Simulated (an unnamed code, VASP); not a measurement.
# ZrTeSe in two plane-wave programs

Wanted: the spread between two codes on one cell, functional and k mesh. Of the first pair: The cell is taken from a series of runs on this material, whose earlier steps may have relaxed, scaled, displaced or heated it; both programs get it as it stands.

Main program and level: unnamed code; plane waves, with VASP 6.6.1 beside it; PBE.

## (1) Set-up

The cell holds 3 atoms: 1 Zr, 1 Se and 1 Te. Its edges and angles: a = 3.750 Å, b = 3.750 Å, c = 20.000 Å, α = 90.0°, β = 90.0°, γ = 120.0°. Vacuum lies along c.

Coordinates:

```cif
data_structure
_symmetry_space_group_name_H-M 'P 1'
_symmetry_Int_Tables_number 1
_cell_length_a 3.7500
_cell_length_b 3.7500
_cell_length_c 20.0000
_cell_angle_alpha 90.000
_cell_angle_beta 90.000
_cell_angle_gamma 120.000
_cell_volume 243.57
loop_
_atom_site_label
_atom_site_type_symbol
_atom_site_fract_x
_atom_site_fract_y
_atom_site_fract_z
_atom_site_occupancy
Zr1 Zr 0.00000 0.00000 0.50000 1
Se2 Se 0.33333 0.66667 0.57500 1
Te3 Te 0.66667 0.33333 0.42000 1
```

## (2) the unnamed code: single point, PBE, pair 1

The unnamed code runs on its PAW soft_1 files.

A single point takes one fixed geometry, so differences don't come from the geometry; what else differs is listed under the comparison.

Contents of input.yaml:

```yaml
crystal:
  lattice:
    - [3.75, 0.0, 0.0]
    - [-1.875, 3.2476, 0.0]
    - [0.0, 0.0, 20.0]
  atoms:
    - { symbol: Zr, position: [0.0, 0.0, 0.5] }
    - { symbol: Se, position: [0.333333, 0.666667, 0.575] }
    - { symbol: Te, position: [0.666667, 0.333333, 0.42] }
  periodic: [true, true, false]
kpoints:
  mp_grid: { grid: [6, 6, 1] }
hamiltonian:
  xc: pbe
  pseudopotentials: { kind: paw, paw: { folder: soft_1 } }
scf:
  occupations: { method: gaussian, width: 0.1 }
output:
  forces: true
  stress: true
  eigenvalues: true
```

Run with:

```sh
dft run input.yaml --threads 4 --pin off --max-ram 16384MiB --backend cpu --events-out ev --progress --plain --runs-dir out
```

Numbers of over 12 decimals in the logs are rounded to 6 here.

The program printed:

```text
Warning: crystal.periodic: the lattice vector that does not repeat stood 0.000° off the slab's normal, 20.000 Å along it as the deck builds it. The run solves the slab on a vector along the normal, 30.000 Å long, with every atom where it was (on the deck's vector they left 16.90 Å outside them, and the widest stretch free of ions among them is 1.60 Å). A fractional position that the run reports is one of the run's ce [...]
Warning: the atoms were moved onto the symmetric positions of the space group found under crystal.symmetry.tolerance 1.0e-5 (fractional; no operation is sought that the atoms, as they stand in a round, miss by more than twice it, and no atom is moved by as much as it), and the run uses the moved positions. Before a round's move an operation carried an atom to 3.75e-6 Å from where it should land, the largest such dist [...]
crystal.periodic: the lattice vector that does not repeat stood 0.000° off the slab's normal, 20.000 Å along it as the deck builds it. The run solves the slab on a vector along the normal, 30.000 Å long, with every atom where it was (on the deck's vector they left 16.90 Å outside them, and the widest stretch free of ions among them is 1.60 Å). A fractional position that the run reports is one of the run's cell, which [...]
Engine: dft, aarch64-unknown-linux-gnu
Pseudopotentials: kind: paw
Pseudopotential: Zr, paw, valence charge 12, recommended cutoff 420 eV (normal), soft_1/Zr.paw
Pseudopotential: Se, paw, valence charge 16, recommended cutoff 420 eV (normal), soft_1/Se.paw
Pseudopotential: Te, paw, valence charge 16, recommended cutoff 420 eV (normal), soft_1/Te.paw
Functional definition: PBE
  parameter kappa = 0.804
  parameter beta = 0.066725
  exchange = pbe_x(kappa = kappa, mu = beta*pi^2/3)
  correlation = pbe_c(beta = beta)
Crystal: 3 atoms, lattice volume = 365.355 Å³
Basis set: ecut = 420 eV, 7157 PW (Γ), exchange–correlation on 54×54×432 points (8 copies of the dense FFT grid, shifted against one another)
Bands: 27, of which v1, the nominal top of the filled ones, is band 22 counted from 1 (21 counted from 0)
Symmetry: 6 space group operations
Space group: P3m1 (ITA 156), of the structure as read, at distance tolerance 7.1e-5 Å
k-points: 7 of 36 (time reversal used)
Non-local potential: Zr, projectors of the file, l = 0: 3, l = 1: 2, l = 2: 2, l = 3: 1
Non-local potential: Se, projectors of the file, l = 0: 2, l = 1: 2, l = 2: 3, l = 3: 1
Non-local potential: Te, projectors of the file, l = 0: 2, l = 1: 2, l = 2: 2, l = 3: 1
PAW form: soft (Blöchl's): semilocal exchange-correlation on the pseudo side does not see the compensation charge
PAW one-centre angular grid: Zr, 590 points (default); XC on 64 Gauss nodes
PAW one-centre angular grid: Se, 590 points (default); XC on 64 Gauss nodes
PAW one-centre angular grid: Te, 590 points (default); XC on 64 Gauss nodes
Initial density: superposition of atomic densities (neutral atoms: chi_scale 0, normalization atom)
Initial wavefunctions: pseudopotential atomic-orbital guess
Functional: x = pbe(κ = 0.804, μ = 0.219515), c = pbe(β = 0.066725)
SCF iter   1: F=—  HF=-16636.051060 eV  |F-HF|=—  |Δ(HF+E_count)|=         —  Δρ=1.46e-2  dr2=1.96e0  ethr=3.10e-3  ⟨swp⟩=14.3  Hψ=1369  notcnv=0
preconditioner: auto → LDOS  [insulator: Δε(μ)=0.140 eV  Ē_g=8.082 eV  σ=0.100 eV  W_gap=0.67  n_scr=18 (ndim 8)  ℏωp=7.8 eV  f_vac=0.758  D(μ)=0.96/eV (n_scr^D=6)  ε∞_Penn≈1.9  β→1.0]
SCF iter   2: F=—  HF=-16636.256308 eV  |F-HF|=—  |Δ(HF+E_count)|=   2.05e-1  Δρ=1.29e-2  dr2=2.76e0  ethr=3.10e-3  ⟨swp⟩=5.0  Hψ=575  notcnv=0  defer=5
SCF iter   3: F=—  HF=-16635.656527 eV  |F-HF|=—  |Δ(HF+E_count)|=   6.00e-1  Δρ=2.35e-3  dr2=2.00e-2  ethr=3.10e-3  ⟨swp⟩=4.3  Hψ=515  notcnv=0  defer=5
SCF iter   4: F=—  HF=-16635.655695 eV  |F-HF|=—  |Δ(HF+E_count)|=   8.33e-4  Δρ=7.77e-4  dr2=3.40e-3  ethr=4.54e-5  ⟨swp⟩=4.0  Hψ=499  notcnv=0  defer=5
SCF iter   5: F=—  HF=-16635.654910 eV  |F-HF|=—  |Δ(HF+E_count)|=   7.85e-4  Δρ=1.76e-4  dr2=2.10e-4  ethr=7.73e-6  ⟨swp⟩=3.0  Hψ=368  notcnv=0  defer=5
SCF iter   6: F=—  HF=-16635.654950 eV  |F-HF|=—  |Δ(HF+E_count)|=   4.00e-5  Δρ=6.37e-5  dr2=2.69e-5  ethr=4.77e-7  ⟨swp⟩=4.4  Hψ=422  notcnv=0  defer=5
SCF iter   7: F=—  HF=-16635.655030 eV  |F-HF|=—  |Δ(HF+E_count)|=   8.04e-5  Δρ=1.44e-5  dr2=1.11e-6  ethr=6.10e-8  ⟨swp⟩=3.3  Hψ=411  notcnv=0  defer=5
SCF iter   8: F=-16635.655032 eV  HF=-16635.655031 eV  |F-HF|=2.33e-7  |Δ(HF+E_count)|=   1.30e-6  Δρ=4.38e-6  dr2=7.51e-8  ethr=2.27e-10  ⟨swp⟩=15.6  Hψ=1417  notcnv=0
SCF 1 converged in 8 iterations: F = -16635.655032 eV  dr2 = 7.51e-8
  greatest PAW one-centre occupation: 1.000 electrons in one spin orbital (limit 2), on the Se atom at site 1 (counted from 0), in its partial waves of l = 2
SCF converged after 8 iterations
Free energy (F): -16635.655032 eV
Harris-Foulkes:  -16635.655031 eV  (|F-HF|=2.33e-7)
Internal energy: -16635.647614 eV  (E = F + TS)
E sigma→0 (E₀):  -16635.651323 eV
Entropy (-TS):   -0.007418 eV (-2.473 meV/atom)
Fermi energy:    -4.872448 eV
--- Per-component energies (eV) ---
  E_band       = -1400.008895
  E_kinetic    = 607.592609
  E_local      = -89271.601154  (includes V_loc(G=0)·N_el)
  E_nonlocal   = -212.463357
  E_hartree    = 44269.303144
  E_xc         = -365.459604
  E_vxc        = -379.361162  (∫ρ·V_xc dr)
  E_paw        = -9767.710989  (= ΣΔE_a)
  E_vpaw       = -682.781775  (= ΣTr[D̂ρ^β])
  E_aug_tail   = -0.000307  (compensation charges beyond the density's cutoff)
  E_ewald      = 38104.692044
  E_smearing   = -0.007418  (= −TS)
  E_closure    = 0.000000  (closes the sum)
  Σ components = -16635.655032   (vs F -16635.655032, Δ=0.00e0)
--- Forces (eV/Å), atoms counted from 1 ---
  atom   1  Zr     0.00000000    -0.00000000     2.60129496
  atom   2  Se     0.00000000    -0.00000000     1.07416061
  atom   3  Te     0.00000000     0.00000000    -3.67559386
  max |Σ_I F_I| component: 1.38e-4 eV/Å
--- 2D stress c σ (N/m, compression-positive) ---
        8.476388       0.000000       0.000000
        0.000000       8.476388       0.000000
        0.000000       0.000000       0.000000
  P = ½ c Tr σ = 8.4764 N/m
--- Band table (eV; the first three rows and the last of 7) ---
  k-point 0: bands = [... 18 lower, -7.9367, -6.4089, -4.7881, -4.7881, -4.2801, -4.2801, -3.5916, -0.8500, ... 1 higher]
  k-point 1: bands = [... 18 lower, -7.7974, -6.8094, -5.8442, -5.7693, -4.2481, -3.2405, -2.9987, -1.3700, ... 1 higher]
  k-point 2: bands = [... 18 lower, -8.1955, -7.7374, -6.3136, -6.2206, -4.7292, -2.7214, -2.4363, -0.7790, ... 1 higher]
  k-point 6: bands = [... 18 lower, -8.9682, -7.4828, -7.3748, -7.2668, -3.4812, -2.7817, -2.6421, -1.0558, ... 1 higher]
```

The job ended after 2 s (4 threads of Arm Neoverse V2, shared host; peak memory 0.61 GiB).

## (3) VASP: single point, PBE, pair 1

The same cell, functional, mesh and smearing now go to VASP, with its own data sets.

Lines of VASP's logs that name or quote its potential files are left out.

Contents of INCAR:

```
SYSTEM = ZrTeSe
PREC = Accurate
ENCUT = 400
EDIFF = 1E-06
NELM = 120
ISMEAR = 0
SIGMA = 0.1
LREAL = .FALSE.
ALGO = Normal
GGA = PE
NBANDS = 18
LASPH = .TRUE.
LORBIT = 11
LWAVE = .FALSE.
LCHARG = .FALSE.
ISIF = 2
LDIPOL = .TRUE.
IDIPOL = 3
DIPOL = 0.5 0.5 0.498
LVHAR = .TRUE.
GGA_COMPAT = .FALSE.
NELMDL = -8
KPAR = 2
```

Contents of POSCAR:

```
ZrTeSe
1.0
    3.7500000000      0.0000000000      0.0000000000
   -1.8750000000      3.2476000000      0.0000000000
    0.0000000000      0.0000000000     20.0000000000
Zr Se Te
1 1 1
Direct
    0.0000000000      0.0000000000      0.5000000000
    0.3333333333      0.6666666667      0.5750000000
    0.6666666667      0.3333333333      0.4200000000
```

Contents of KPOINTS:

```
Automatic mesh
0
Gamma
6 6 1
0 0 0
```

PAW data sets: Zr_sv, Se and Te (PBE family, release 64).

Run with:

```sh
mpirun -np 2 vasp_std
```

The program printed:

```text
[banner, memory and clock lines left out]
running    2 mpi-ranks, on    1 nodes
 distrk:  each k-point on    1 cores,    2 groups
 distr:  one band on    1 cores,    1 groups

 POSCAR found type information on POSCAR ZrSeTe
 POSCAR found :  3 types and       3 ions
 LDA part: xc-table for (Slater+PW92), standard interpolation
 POSCAR, INCAR and KPOINTS ok, starting setup
 FFT: planning ... GRIDC
 FFT: planning ... GRID_SOFT
 FFT: planning ... GRID
 WAVECAR not read
 entering main loop
       N       E                     dE             d eps       ncg     rms          rms(c)
DAV:   1     0.137975735195E+03    0.13798E+03   -0.97312E+03   316   0.841E+02
DAV:   2    -0.476986784840E+01   -0.14275E+03   -0.13959E+03   326   0.208E+02
DAV:   3    -0.184825377536E+02   -0.13713E+02   -0.13668E+02   450   0.551E+01
DAV:   4    -0.188360895009E+02   -0.35355E+00   -0.35292E+00   344   0.922E+00
DAV:   5    -0.188634245328E+02   -0.27335E-01   -0.27330E-01   400   0.169E+00
DAV:   6    -0.188637329318E+02   -0.30840E-03   -0.30838E-03   344   0.238E-01
DAV:   7    -0.188637420899E+02   -0.91582E-05   -0.91583E-05   406   0.346E-02
DAV:   8    -0.188637422750E+02   -0.18508E-06   -0.18480E-06   336   0.572E-03    0.165E+01
DAV:   9    -0.178812843334E+02    0.98246E+00   -0.33299E+00   302   0.106E+01    0.733E+00
DAV:  10    -0.178102737868E+02    0.71011E-01   -0.55810E-01   328   0.390E+00    0.220E+00
DAV:  11    -0.178095502733E+02    0.72351E-03   -0.61164E-02   356   0.145E+00    0.700E-01
DAV:  12    -0.178077373126E+02    0.18130E-02   -0.50450E-03   398   0.505E-01    0.421E-01
DAV:  13    -0.178066380671E+02    0.10992E-02   -0.16880E-03   364   0.267E-01    0.158E-01
DAV:  14    -0.178061949538E+02    0.44311E-03   -0.40952E-04   390   0.113E-01    0.420E-02
[...]
DAV:  19    -0.178067583804E+02   -0.29405E-04   -0.11949E-06   290   0.566E-03    0.238E-03
DAV:  20    -0.178067799569E+02   -0.21576E-04   -0.24094E-06   284   0.457E-03    0.153E-03
DAV:  21    -0.178067865588E+02   -0.66018E-05   -0.11782E-06   284   0.296E-03    0.107E-03
DAV:  22    -0.178067944380E+02   -0.78793E-05   -0.16273E-07   268   0.123E-03    0.789E-04
DAV:  23    -0.178068079783E+02   -0.13540E-04   -0.80678E-07   256   0.205E-03    0.129E-03
DAV:  24    -0.178068100047E+02   -0.20264E-05   -0.34081E-08   272   0.578E-04    0.170E-04
DAV:  25    -0.178068132636E+02   -0.32589E-05   -0.17328E-07   258   0.843E-04    0.235E-04
DAV:  26    -0.178068134765E+02   -0.21288E-06   -0.59162E-09   248   0.291E-04
   1 F= -.17806813E+02 E0= -.17803087E+02  d E =-.745240E-02
```

Hardware: 2 MPI ranks of Intel Xeon Platinum 8559C (Emerald Rapids), shared host.

From OUTCAR (step 3):

```text
ion  position               nearest neighbor table
   1  0.000  0.000  0.500-   2 2.63   2 2.63   2 2.63   3 2.69   3 2.69   3 2.69
   2  0.333  0.667  0.575-   1 2.63   1 2.63   1 2.63
   3  0.667  0.333  0.420-   1 2.69   1 2.69   1 2.69

  LATTYP: Found a hexagonal cell.
 ALAT       =     3.7500000000
 C/A-ratio  =     5.3333333333

 Subroutine GETGRP returns: Found  6 space group operations
 (whereof  6 operations were pure point group operations)

The static configuration has the point symmetry C_3v.

 Found      7 irreducible k-points:

   k-points           NKPTS =      7   k-points in BZ     NKDIM =      7   number of bands    NBANDS=     18

   dimension x,y,z NGX =    24 NGY =   24 NGZ =  140
   dimension x,y,z NGXF=    48 NGYF=   48 NGZF=  280

   ENCUT  =  400.0 eV  29.40 Ry    5.42 a.u.   6.12  6.12 32.61*2*pi/ulx,y,z

   NELECT =      24.0000    total number of electrons

 k-points in reciprocal lattice and weights: Automatic mesh
   0.00000000  0.00000000  0.00000000       0.028
   0.16666667  0.00000000  0.00000000       0.167
   0.33333333  0.00000000  0.00000000       0.167
   0.50000000  0.00000000  0.00000000       0.083
   0.16666667  0.16666667  0.00000000       0.167
   0.33333333  0.16666667  0.00000000       0.333
   0.33333333  0.33333333  0.00000000       0.056

 dipolmoment           0.000000      0.000000      0.029931 electrons x Angstroem

 average (electrostatic) potential at core
       1 -85.4737       2 -59.3405       3 -95.3948

 E-fermi :  -1.2601

 k-point     1 :       0.0000    0.0000    0.0000
  band No.  band energies     occupation
    ...
      6     -12.9497      2.00000
      7      -6.0301      2.00000
      8      -4.3319      2.00000
      9      -4.3319      2.00000
     10      -2.7981      2.00000
     11      -1.1746      0.22688
     12      -1.1746      0.22686
     13      -0.6750      0.00000
     14      -0.6750      0.00000
     15       0.0208      0.00000
    ...

 k-point     2 :       0.1667    0.0000    0.0000
  band No.  band energies     occupation
    ...
      8      -4.9822      2.00000
      9      -4.1915      2.00000
     10      -3.2002      2.00000
     11      -2.2278      2.00000
     12      -2.1601      2.00000
     13      -0.6394      0.00000
     14       0.3689      0.00000
     15       0.6116      0.00000
     16       2.2424      0.00000
     17       3.2386      0.00000
    ...

 k-point     3 :       0.3333    0.0000    0.0000
  band No.  band energies     occupation
    ...
      8      -5.1612      2.00000
      9      -4.5849      2.00000
     10      -4.1297      2.00000
     11      -2.6944      2.00000
     12      -2.6114      2.00000
     13      -1.1186      0.04545
     14       0.8867      0.00000
     15       1.1728      0.00000
     16       2.8278      0.00000
     17       3.3987      0.00000
    ...

  Total        6.4475613      6.4475801      7.5065208      0.0000000     -0.0000000      0.0000000
  in kB       42.4113664     42.4114901     49.3770888      0.0000000     -0.0000000      0.0000000
  external PRESSURE =      44.7333151 kB  Pullay stress =       0.0000000 kB

  energy-cutoff  :      400.00
  volume of cell :      243.57
      direct lattice vectors                 reciprocal lattice vectors
     3.750000000  0.000000000  0.000000000     0.266666667  0.153959847  0.000000000
    -1.875000000  3.247600000  0.000000000     0.000000000  0.307919695  0.000000000
     0.000000000  0.000000000 20.000000000     0.000000000  0.000000000  0.050000000

 POSITION                                       TOTAL-FORCE (eV/Angst)
 -----------------------------------------------------------------------------------
      0.00000      0.00000     10.00000         0.000000     -0.000000      2.593680
     -0.00000      2.16507     11.50000         0.000000     -0.000000      1.097093
      1.87500      1.08253      8.40000        -0.000000      0.000000     -3.690773
 -----------------------------------------------------------------------------------
    total drift:                                0.000000     -0.000026      0.000212

  FREE ENERGIE OF THE ION-ELECTRON SYSTEM (eV)
  ---------------------------------------------------
  free  energy   TOTEN  =       -17.8068134765 eV

  energy  without entropy=      -17.7993610786  energy(sigma->0) =      -17.80308728

 vacuum level on the upper side and lower side of the slab         3.835         3.391

 total charge
# of ion       s       p       d       tot
------------------------------------------
    1        2.182   6.024   1.668   9.875
    2        1.463   2.424   0.032   3.920
    3        1.376   2.164   0.046   3.586
--------------------------------------------------
tot          5.022  10.613   1.746  17.381

[... 3 further parts left out ...]
```

The run ends at a pressure of 4.47 GPa, with forces up to 3.7 eV/Å.

## (4) Side by side

Known differences besides the potentials themselves: the unnamed code cuts the interaction across the vacuum, VASP repeats the sheet with a dipole correction (LDIPOL); the data sets hold 44 valence electrons in the unnamed code (on its PAW soft_1 files) and 24 in VASP; the cutoff is 420 eV in the unnamed code and 400 eV in VASP. Total energies have different zeros and are not compared.

Forces (eV/Å; atoms numbered as in POSCAR):

```tsv
atom	unnamed code x, y, z	VASP x, y, z
Zr1	0.000, 0.000, 2.601	0.000, 0.000, 2.594
Se2	0.000, 0.000, 1.074	0.000, 0.000, 1.097
Te3	0.000, 0.000, -3.676	0.000, 0.000, -3.691
```

The forces differ by 9.5 meV/Å r.m.s., which is 0.6 % of the r.m.s. force of 1.547 eV/Å (both taken over all components). Where the cell holds vacuum, a pressure given here is an average over it and none of the material.

## (5) the unnamed code: relaxation, PBE

The two programs are compared at the cell with which this relaxation starts, whose forces are those of its first step.

The structure compared here is the start of the unnamed-code relaxation; VASP solves that cell, so the two are compared at the walk's first step.

input.yaml, the sections that differ from step 2:

```yaml
crystal:
  lattice:
    - [3.7723131765, 0.0, 0.0]
    - [-1.8861565882, 3.2669190418, 0.0]
    - [0.0, 0.0, 30.0]
  atoms:
    - { symbol: Zr, position: [0.0, 0.0, 0.3366780034] }
    - { symbol: Se, position: [0.3333333333, 0.6666666667, 0.3874410205] }
    - { symbol: Te, position: [0.6666666667, 0.3333333333, 0.2725476429] }
  periodic: [true, true, false]
kpoints:
  mp_grid: { grid: [12, 12, 1] }
scf:
  occupations: { method: methfessel_paxton, width: 0.2 }
relax:
  adjacent_minimum: "off"
  f_tol: 0.001
  max_steps: 60
# hamiltonian, output: as in step 2
```

Run with:

```sh
dft run input.yaml --threads 4 --pin off --max-ram 16384MiB --backend cpu --events-out ev --progress --plain --runs-dir out
```

The program printed:

```text
[...]
--- Relaxed structure (4 steps of the walk, 3 accepted, 0 SCFs on fresh bases) ---
  F+E_penalty+E_count = -16636.32601665 eV   max|allowed force component| = 3.775e-5 eV/Å
  cell:  # Å, volume = 369.7153 Å³
    - [3.772313, -2.8867601450302353e-11, 0.0]
    - [-1.886157, 3.266919, 0.0]
    - [0.0, 0.0, 30.0]
  atoms:
    - { symbol: Zr, position: [0, 0, 0.336658] }
    - { symbol: Se, position: [0.333333, 0.666667, 0.388123] }
    - { symbol: Te, position: [0.666667, 0.333333, 0.271886] }
[key lines of the parts left out:]
SCF converged after 5 iterations
Free energy (F): -16636.326017 eV
Fermi energy:    -4.868203 eV
P = ½ c Tr σ = 1.7895 N/m
```

Run time: 21 s. Hardware: 4 threads of Arm Neoverse V2, shared host; peak memory 0.76 GiB.

[end of part 1 of 2]

[Lines on the potential files, build, host, timing and source positions are cut from VASP's logs without a mark.]

[Logs are printed without paths, hosts, clocks, repeated set-up lines and the standing remarks that a program may print on its own settings, such as how far it seeks lower states.]

[Hosts, paths, dates, database ids (printed as entryN), source tags and the programs' standing remarks are cut or masked in the printed files.]

[VASP runs that did not converge can be left out without a line of their own.]
